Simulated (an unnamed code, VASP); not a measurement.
# AlAs in two plane-wave programs, part 2 of 3

One calculation is typed for both programs; each brings its own data sets. How far apart do they land? The cell is taken from a series of runs on this material, whose earlier steps may have relaxed, scaled, displaced or heated it; both programs get it as it stands.

VASP 6.6.1 and the unnamed code.

So far: Starting point; VASP: zone-centre phonons, PBEsol, pair 1.

### 3. The unnamed code: zone-centre phonons, PBEsol, pair 1

Level of this step: the unnamed code beside VASP: Kohn-Sham DFT, plane waves, PBEsol (unnamed code).

The unnamed code runs on its PAW soft_1 files.

The same cell, functional and mesh now go to the unnamed code, which takes its cutoff from its data sets.

input.yaml

```yaml
crystal:
  lattice:
    - [4.106946893, 0.0, 0.0]
    - [-2.0534734465, 3.4869807268, 0.0]
    - [0.0, 0.0, 24.7]
  atoms:
    - { symbol: Al, position: [0.3321970202, 0.6643940404, 0.4125605336] }
    - { symbol: As, position: [0.6678029798, 0.3356059596, 0.3971560656] }
  periodic: [true, true, false]
kpoints:
  mp_grid: { grid: [9, 9, 1] }
hamiltonian:
  xc: pbesol
  pseudopotentials: { kind: paw, paw: { folder: soft_1 }, xc_functional: pbe }
scf:
  occupations: { method: fixed }
output:
  eigenvalues: true
phonons:
  method: dfpt
```

Run with:

```bash
dft run input.yaml --threads 4 --pin off --max-ram 16384MiB --backend cpu --events-out ev --progress --plain --runs-dir out
```

Numbers of over 12 decimals in the logs are rounded to 6 here.

Output:

```text
zone centre: on kpoints.mp_grid the ground state, and the responses unless they are solved on pairs of k-points, stand on 25 of the mesh's 81 k-points, reduced under 2 symmetry operations, with k and −k counted as one. Each operation leaves every solved displacement unchanged or reverses it
Engine: dft, aarch64-unknown-linux-gnu
Pseudopotentials: kind: paw
Pseudopotential: Al, paw, valence charge 3, recommended cutoff 420 eV (normal), soft_1/Al.paw
Pseudopotential: As, paw, valence charge 15, recommended cutoff 420 eV (normal), soft_1/As.paw
Functional definition: PBEsol
  exchange = pbesol_x
  correlation = pbesol_c
Crystal: 2 atoms, lattice volume = 353.725 Å³
Basis set: ecut = 420 eV, 6899 PW (Γ), exchange–correlation on 60×60×360 points (8 copies of the dense FFT grid, shifted against one another)
Bands: 13, of which v1, the nominal top of the filled ones, is band 9 counted from 1 (8 counted from 0)
Symmetry: 2 space group operations
k-points: 25 of 81 (time reversal used)
Non-local potential: Al, projectors of the file, l = 0: 2, l = 1: 2, l = 2: 1
Non-local potential: As, projectors of the file, l = 0: 2, l = 1: 2, l = 2: 3, l = 3: 1
PAW form: soft (Blöchl's): semilocal exchange-correlation on the pseudo side does not see the compensation charge
PAW frozen core: Al, regenerated for the run's functional, and the local potential with it (the file was generated under x = pbe(κ = 0.804, μ = 0.219515), c = pbe(β = 0.066725))
PAW frozen core: As, regenerated for the run's functional, and the local potential with it (the file was generated under x = pbe(κ = 0.804, μ = 0.219515), c = pbe(β = 0.066725))
PAW one-centre angular grid: Al, 110 points (default); XC on 64 Gauss nodes
PAW one-centre angular grid: As, 590 points (default); XC on 64 Gauss nodes
Initial density: superposition of atomic densities (neutral atoms: chi_scale 0, normalization atom)
Initial wavefunctions: pseudopotential atomic-orbital guess
Functional: x = pbesol(κ = 0.804, μ = 0.123457), c = pbesol(β = 0.046)
SCF iter   1: F=—  HF=-5337.794892 eV  |F-HF|=—  |Δ(HF+E_count)|=         —  Δρ=1.56e-2  dr2=1.72e0  ethr=3.10e-3  ⟨swp⟩=6.5  Hψ=1978  notcnv=0  defer=47
preconditioner: auto → none  [insulator: Δε(μ)=1.863 eV  Ē_g=9.325 eV  n_scr=12 (ndim 8)  ℏωp=5.6 eV  f_vac=0.774  ε∞_Penn≈1.4]
SCF iter   2: F=—  HF=-5337.417680 eV  |F-HF|=—  |Δ(HF+E_count)|=   3.77e-1  Δρ=7.20e-3  dr2=6.00e-1  ethr=3.10e-3  ⟨swp⟩=4.6  Hψ=891  notcnv=0  defer=46
SCF iter   3: F=—  HF=-5337.338760 eV  |F-HF|=—  |Δ(HF+E_count)|=   7.89e-2  Δρ=4.35e-3  dr2=2.51e-1  ethr=3.10e-3  ⟨swp⟩=3.6  Hψ=883  notcnv=0  defer=49
SCF iter   4: F=—  HF=-5337.294372 eV  |F-HF|=—  |Δ(HF+E_count)|=   4.44e-2  Δρ=2.14e-3  dr2=3.38e-2  ethr=1.40e-3  ⟨swp⟩=2.6  Hψ=540  notcnv=0  defer=46
SCF iter   5: F=—  HF=-5337.286380 eV  |F-HF|=—  |Δ(HF+E_count)|=   7.99e-3  Δρ=5.86e-4  dr2=2.09e-3  ethr=1.88e-4  ⟨swp⟩=2.9  Hψ=552  notcnv=0  defer=50
SCF iter   6: F=—  HF=-5337.286005 eV  |F-HF|=—  |Δ(HF+E_count)|=   3.74e-4  Δρ=1.05e-4  dr2=5.01e-5  ethr=1.16e-5  ⟨swp⟩=3.2  Hψ=522  notcnv=0  defer=50
SCF iter   7: F=—  HF=-5337.286000 eV  |F-HF|=—  |Δ(HF+E_count)|=   5.21e-6  Δρ=2.55e-5  dr2=4.32e-6  ethr=2.79e-7  ⟨swp⟩=3.0  Hψ=501  notcnv=0  defer=50
SCF iter   8: F=—  HF=-5337.285999 eV  |F-HF|=—  |Δ(HF+E_count)|=   9.49e-7  Δρ=3.43e-6  dr2=4.56e-8  ethr=2.40e-8  ⟨swp⟩=3.1  Hψ=531  notcnv=0  defer=50
SCF iter   9: F=—  HF=-5337.286002 eV  |F-HF|=—  |Δ(HF+E_count)|=   3.16e-6  Δρ=6.93e-7  dr2=1.78e-9  ethr=2.53e-10  ⟨swp⟩=3.8  Hψ=759  notcnv=0  defer=47
SCF iter  10: F=—  HF=-5337.286002 eV  |F-HF|=—  |Δ(HF+E_count)|=   2.23e-9  Δρ=1.97e-7  dr2=1.35e-10  ethr=9.87e-12  ⟨swp⟩=3.6  Hψ=635  notcnv=0  defer=47
SCF iter  11: F=-5337.286002 eV  HF=-5337.286002 eV  |F-HF|=5.46e-12  |Δ(HF+E_count)|=  2.06e-10  Δρ=3.92e-8  dr2=6.11e-12  ethr=1.00e-12  ⟨swp⟩=18.4  Hψ=3234  notcnv=0
SCF 1 converged in 11 iterations: F = -5337.286002 eV  dr2 = 6.11e-12
  greatest PAW one-centre occupation: 0.999 electrons in one spin orbital (limit 2), on the As atom at site 1 (counted from 0), in its partial waves of l = 2
DFPT response loops at Γ: preconditioner auto → none (the input reference at scf.mixing.eps_inf says where Resta's filter doesn't serve); β = 0.50; Broyden in place of MSR1
SCF converged after 11 iterations
Free energy (F): -5337.286002 eV
Harris-Foulkes:  -5337.286002 eV  (|F-HF|=5.46e-12)
Internal energy: -5337.286002 eV  (E = F + TS)
E sigma→0 (E₀):  -5337.286002 eV
Fermi energy:    -5.263545 eV
--- Per-component energies (eV) ---
  E_band       = -471.525133
  E_kinetic    = 118.310973
  E_local      = -13717.415410  (includes V_loc(G=0)·N_el)
  E_nonlocal   = -381.699196
  E_hartree    = 6863.437912
  E_xc         = -105.574159
  E_vxc        = -100.656105  (∫ρ·V_xc dr)
  E_paw        = -2427.983378  (= ΣΔE_a)
  E_vpaw       = -116.941193  (= ΣTr[D̂ρ^β])
  E_aug_tail   = -0.000009  (compensation charges beyond the density's cutoff)
  E_ewald      = 4312.651696
  E_core_change = 0.985569  (= ΣΔE_core)
  E_smearing   = -0.000000  (= −TS)
  E_closure    = 0.000000  (closes the sum)
  Σ components = -5337.286002   (vs F -5337.286002, Δ=0.00e0)
--- Band table (eV; the first three rows and the last of 25) ---
  k-point 0: bands = [... 5 lower, -16.1850, -7.2657, -6.0135, -5.8624, -3.7050, -1.3813 (-1.3815°), -0.7088, -0.5799]
  k-point 1: bands = [... 5 lower, -16.0862, -7.2554, -6.6793, -6.1888, -3.0107, -1.2898 (-1.2899°), -0.6381, -0.2700]
  k-point 2: bands = [... 5 lower, -15.8093, -8.3248, -6.6934, -6.5616, -2.7071, -1.4079 (-1.4079°), -0.0225, 0.2910]
  k-point 24: bands = [... 5 lower, -15.2787, -9.7922, -7.7279, -5.9259, -2.4120, -0.4946 (-0.4946°), -0.1968, 0.7206]
  ° read free of the cell's end (the report's vacuum.weakly_bound_levels)
--- Phonons (Γ-DFPT): 6 representative perturbations + reference, on 25 of 81 k-points (Σ response iterations 20) ---
  k mesh reduced under 2 symmetry operations, with k and −k counted as one. Each operation leaves every solved displacement unchanged or reverses it
  ASR residual: 5.495e-5 → 0.000e0 eV/Å²; symmetrization residual: 1.076e-6 eV/Å²
  ASR residual per site (eV/Å²): 1.77e-5 5.49e-5
  Γ frequencies (cm⁻¹): 0.00 0.00 0.00 114.58 401.26 403.66
  non-analytic LO–TO correction: not included (Born effective charges unavailable; polar crystals: no LO–TO splitting at Γ)
```

Run time: 24 s. Hardware: 4 threads of Arm Neoverse V1, shared host; peak memory 0.96 GiB.

Reading the cycles: dr2 is the Hartree energy of the density residual (eV), the measure of convergence; HF is the Harris–Foulkes estimate of the energy, which meets the free energy F at convergence.

### 4. Side by side

Known differences besides the potentials themselves: fixed occupations in the unnamed code, narrow Gaussian smearing in VASP; the unnamed code cuts the interaction across the vacuum, VASP repeats the sheet without a dipole correction; the data sets hold 18 valence electrons in the unnamed code (on its PAW soft_1 files) and 8 in VASP; the cutoff is 420 eV in the unnamed code and 500 eV in VASP; the unnamed code makes its cores anew for this functional, VASP keeps those of its PBE data sets. Total energies have different zeros and are not compared.

Compared:

| quantity | unnamed code | VASP | difference |
| --- | --- | --- | --- |
| optical mode 1 (cm⁻¹) | 114.6 | 112.4 | +1.90 % |
| optical mode 2 (cm⁻¹) | 401.3 | 404.0 | -0.69 % |
| optical mode 3 (cm⁻¹) | 403.7 | 406.4 | -0.67 % |

Modes are paired by rising frequency, not by their patterns, so a pair may set unlike modes beside each other; they are those without the splitting of longitudinal modes. Where the cell holds vacuum, a pressure given here is an average over it and none of the material.

### 5. VASP: zone-centre phonons, PBEsol, pair 2

Second derivatives magnify differences that forces hide, and they need a tight electronic threshold.

INCAR

```
SYSTEM = AlAs
PREC = Accurate
ENCUT = 500
EDIFF = 1E-08
NELM = 120
ISMEAR = 0
SIGMA = 0.01
LREAL = .FALSE.
ALGO = Normal
GGA = PS
NBANDS = 10
LORBIT = 11
LWAVE = .FALSE.
LCHARG = .FALSE.
ISIF = 2
IBRION = 8
LASPH = .TRUE.
GGA_COMPAT = .FALSE.
EFERMI = MIDGAP
NELMDL = -8
KPAR = 2
```

POSCAR

```
AlAs
1.0
    4.0264185226      0.0000000000      0.0000000000
   -2.0132092613      3.5567203414      0.0000000000
    0.0000000000      0.0000000000     24.7000000000
Al As
1 1
Direct
    0.3344196457      0.6688392913      0.4125648886
    0.6655803544      0.3311607087      0.3971517106
```

KPOINTS

```
Automatic mesh
0
Gamma
9 9 1
0 0 0
```

PAW data sets: Al and As (PBE family, release 64).

Run with:

```bash
mpirun -np 2 vasp_std
```

Output:

```text
[banner, memory and clock lines left out]
running    2 mpi-ranks, on    1 nodes
[...]
[... a notice as in an earlier step ...]

 LDA part: xc-table for (Slater+PW92), standard interpolation
 POSCAR, INCAR and KPOINTS ok, starting setup
[...]
entering main loop
       N       E                     dE             d eps       ncg     rms          rms(c)
DAV:   1     0.434801210724E+02    0.43480E+02   -0.20173E+03   500   0.463E+02
DAV:   2    -0.407490476197E+01   -0.47555E+02   -0.44351E+02   706   0.767E+01
DAV:   3    -0.925828369218E+01   -0.51834E+01   -0.51730E+01   638   0.326E+01
DAV:   4    -0.941422044526E+01   -0.15594E+00   -0.15591E+00   788   0.703E+00
[...]
DAV:  26    -0.890149905782E+01   -0.90961E-07   -0.10879E-09   698   0.107E-04    0.285E-05
DAV:  27    -0.890149907998E+01   -0.22154E-07    0.36667E-11   736   0.458E-05    0.792E-06
DAV:  28    -0.890149908913E+01   -0.91489E-08    0.14145E-10   676   0.296E-05
   1 F= -.89014991E+01 E0= -.89014991E+01  d E =0.000000E+00
[...]
RMM:  10    -0.461861607568E-01   -0.23101E-06   -0.33021E-10   973   0.822E-05    0.133E-05
RMM:  11    -0.461861419920E-01    0.18765E-07   -0.62322E-10   987   0.437E-05    0.639E-06
RMM:  12    -0.461861458103E-01   -0.38183E-08   -0.12467E-09  1001   0.389E-05    0.316E-06
 first order change of Fermi-energy  -0.33664E-02
 force on displaced ion       2 direction 2 :   0.000 -11.920  -0.058
 Linear response progress:
  Degree of freedom:   6/  6
       N       E                     dE             d eps       ncg     rms          rms(c)
RMM:   1    -0.633084991345E-01   -0.63308E-01    0.81307E-02  1000   0.108E+00
RMM:   2    -0.634652673317E-01   -0.15677E-03   -0.72908E-04   824   0.168E-01    0.476E-02
RMM:   3    -0.634876929866E-01   -0.22426E-04   -0.14245E-04   962   0.505E-02    0.250E-02
RMM:   4    -0.635505854862E-01   -0.62892E-04   -0.52835E-05   970   0.282E-02    0.865E-03
[...]
RMM:  14    -0.635359904253E-01   -0.44857E-07   -0.23702E-09  1054   0.729E-05    0.968E-06
RMM:  15    -0.635360116727E-01   -0.21247E-07   -0.23019E-09  1061   0.733E-05    0.377E-06
RMM:  16    -0.635360063485E-01    0.53242E-08   -0.51009E-10  1038   0.498E-05    0.301E-06
 first order change of Fermi-energy  -0.47192E+00
 force on displaced ion       2 direction 3 :  -0.000  -0.056  -0.926
 Linear response finished
```

From OUTCAR (step 5):

```text
  Total       -0.2226620     -0.8299479      0.0013832      0.0000000      0.0007148      0.0000000
  in kB       -1.0085354     -3.7592035      0.0062649      0.0000000      0.0032377      0.0000000
  external PRESSURE =      -1.5871580 kB  Pullay stress =       0.0000000 kB

 POSITION                                       TOTAL-FORCE (eV/Angst)
 -----------------------------------------------------------------------------------
      0.00000      2.37887     10.19035         0.000000      0.001895      0.011237
      2.01321      1.17785      9.80965        -0.000000     -0.001895     -0.011237
 -----------------------------------------------------------------------------------
    total drift:                                0.000000      0.000087      0.000006

[... 1 part as in an earlier step ...]

[... 1 further part left out ...]
```

### 6. The unnamed code: zone-centre phonons, PBEsol, pair 2

The same cell, functional and mesh now go to the unnamed code, which takes its cutoff from its data sets.

The cell is taken from a series of runs on this material, whose earlier steps may have relaxed, scaled, displaced or heated it; both programs get it as it stands.

input.yaml, the sections that differ from step 3:

```yaml
crystal:
  lattice:
    - [4.0264185226, 0.0, 0.0]
    - [-2.0132092613, 3.5567203414, 0.0]
    - [0.0, 0.0, 24.7]
  atoms:
    - { symbol: Al, position: [0.3344196457, 0.6688392913, 0.4125648886] }
    - { symbol: As, position: [0.6655803543, 0.3311607087, 0.3971517106] }
  periodic: [true, true, false]
# kpoints, hamiltonian, scf, output, phonons: as in step 3
```

Run with:

```bash
dft run input.yaml --threads 4 --pin off --max-ram 16384MiB --backend cpu --events-out ev --progress --plain --runs-dir out
```

Output:

```text
[...]
Crystal: 2 atoms, lattice volume = 353.725 Å³
Basis set: ecut = 420 eV, 6887 PW (Γ), exchange–correlation on 60×60×360 points (8 copies of the dense FFT grid, shifted against one another)
Bands: 13, of which v1, the nominal top of the filled ones, is band 9 counted from 1 (8 counted from 0)
Symmetry: 2 space group operations
k-points: 25 of 81 (time reversal used)
[...]
k-point 2: bands = [... 5 lower, -15.8270, -8.4479, -6.7139, -6.3625, -2.5015, -1.4207 (-1.4206°), -0.1129, 0.2079]
  k-point 24: bands = [... 5 lower, -15.2448, -9.7828, -7.7690, -5.8864, -2.4068, -0.7226, -0.4357, 0.6762]
  ° read free of the cell's end (the report's vacuum.weakly_bound_levels)
[...]
ASR residual: 6.058e-5 → 0.000e0 eV/Å²; symmetrization residual: 8.486e-7 eV/Å²
  ASR residual per site (eV/Å²): 1.04e-5 6.06e-5
  Γ frequencies (cm⁻¹): 0.00 0.00 0.00 114.66 401.40 403.48
[...]
[key lines of the parts left out:]
SCF converged after 11 iterations
Free energy (F): -5337.285939 eV
Fermi energy:    -5.263513 eV
```

Elapsed: 22 s, on 4 threads of Arm Neoverse V1, shared host; peak memory 0.95 GiB.

### 7. Differences

What differs besides the data sets and the points named for the pairs above, as far as they apply: the data sets hold 18 valence electrons in the unnamed code (on its PAW soft_1 files) and 8 in VASP. Total energies have different zeros and are not compared.

Compared:

| quantity | unnamed code | VASP | difference |
| --- | --- | --- | --- |
| optical mode 1 (cm⁻¹) | 114.7 | 112.5 | +1.91 % |
| optical mode 2 (cm⁻¹) | 401.4 | 404.2 | -0.69 % |
| optical mode 3 (cm⁻¹) | 403.5 | 406.2 | -0.67 % |

Modes are paired by rising frequency, not by their patterns, so a pair may set unlike modes beside each other; they are those without the splitting of longitudinal modes. Where the cell holds vacuum, a pressure given here is an average over it and none of the material.

[end of part 2 of 3]

[Lines on the potential files, build, host, timing and source positions are cut from VASP's logs without a mark.]

[Logs are printed without paths, hosts, clocks, repeated set-up lines and the standing remarks that a program may print on its own settings, such as how far it seeks lower states.]

[Hosts, paths, dates, database ids (printed as entryN), source tags and the programs' standing remarks are cut or masked in the printed files.]

[VASP runs that did not converge can be left out without a line of their own.]
